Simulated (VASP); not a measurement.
Here is a VASP 6.6.1 calculation.

INCAR

```
PREC = Accurate ; ENCUT = 520
EDIFF = 1E-7 ; ISMEAR = 0
SIGMA = 0.1 ; LREAL = False
LASPH = True ; NELM = 100
ALGO = Fast ; ISIF = 2
LWAVE = False ; LCHARG = False
LDIPOL = True ; IDIPOL = 3
DIPOL = 0.5 0.5 0.500 ; GGA = PE
IVDW = 12 ; NBANDS = 20
```

Contents of KPOINTS:

```
regular mesh
0
Gamma
  15 15 1
```

The input POSCAR:

```
NbSeS
1.0
    3.3773690776      0.0000000000      0.0000000000
   -1.6886845388      2.9248874192      0.0000000000
    0.0000000000      0.0000000000     32.0000000000
Nb S Se
1 1 1
Direct
    0.0000000000      0.0000000000      0.5023659294
    0.3333333333      0.6666666667      0.5494843928
    0.3333333333      0.6666666667      0.4481496778
```

Potentials or basis: VASP PAW PBE potentials, release 64 (Nb_sv, S, Se).

Command:

```console
$ cat potpaw_PBE.64/Nb_sv/POTCAR potpaw_PBE.64/S/POTCAR potpaw_PBE.64/Se/POTCAR > POTCAR
$ mpirun -np 1 vasp_std > vasp.out
```

(1) Predict the largest force.

(2) Estimate the dispersion energy per atom.

(3) What does it give for the band gap on the k mesh?

## Answers

(1) 0.024 eV/Å.

(2) -0.320 eV.

(3) none (metal or under the smearing width).

The PBE+D3(BJ) single point behind this (3 atoms in its input) took 5.3 min (wall time) on one MPI rank of AMD EPYC 9R45 (Zen 5). The host was shared with other jobs.
